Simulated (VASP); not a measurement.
Write the native input for VASP 6.6.1 that does the following.

| Quantity | Value |
| --- | --- |
| Task | single point |
| Functional | PBEsol |
| Potentials or basis | VASP PAW PBE potentials, release 64 (Re, Ta_pv) |
| Cutoff | 520 eV |
| k mesh | 4 × 4 × 4 |
| Occupations | fermi-dirac, width 0.05 eV |
| Spin | no spin polarisation |
| Dipole correction | no |
| Further INCAR settings | ALGO = Normal; EDIFF = 1e-07; NBANDS = 28 |

The structure of Ta3Re lies in POSCAR:

```
Ta3Re
1.0
    4.8422410923      0.0000000000      0.0000000000
    0.0000000000      4.8422410923      0.0000000000
    0.0000000000      0.0000000000      4.8422410923
Re Ta
1 3
Direct
    0.0000000000      0.0000000000      0.0000000000
    0.5000000000      0.0000000000      0.0000000000
    0.0000000000      0.0000000000      0.5000000000
    0.0000000000      0.5000000000      0.0000000000
```

The cell was built by a generator and needn't be a form met in nature.

These files were run (other wordings do the same):

INCAR

```
SYSTEM = Ta3Re
PREC = Accurate ; ENCUT = 520
EDIFF = 1E-7 ; ISMEAR = -1
SIGMA = 0.05 ; LREAL = .FALSE.
LASPH = .TRUE. ; NELM = 100
ALGO = Normal ; ISIF = 2
LWAVE = .FALSE. ; LCHARG = .TRUE.
GGA = PS ; LELF = .TRUE.
LVHAR = .TRUE. ; NBANDS = 28
```

KPOINTS

```
Automatic mesh
0
G
  4 4 4
  0 0 0
```

Potentials or basis: VASP PAW PBE potentials, release 64 (Re, Ta_pv).

Launch:

```console
$ cat potpaw_PBE.64/Re/POTCAR potpaw_PBE.64/Ta_pv/POTCAR > POTCAR
$ mpirun -np 1 vasp_std > vasp.out
```

It gave:

The pressure is 0.7 GPa and the band gap on the k mesh is none (metal or under the smearing width).

Caveat: the PAW data sets were made with another functional, which shifts forces and pressure a little.

Run time: 23 s on 1 thread of Intel(R) Xeon(R) Platinum 8488C (Sapphire Rapids), with other jobs on the host, peak memory 0.21 GiB.
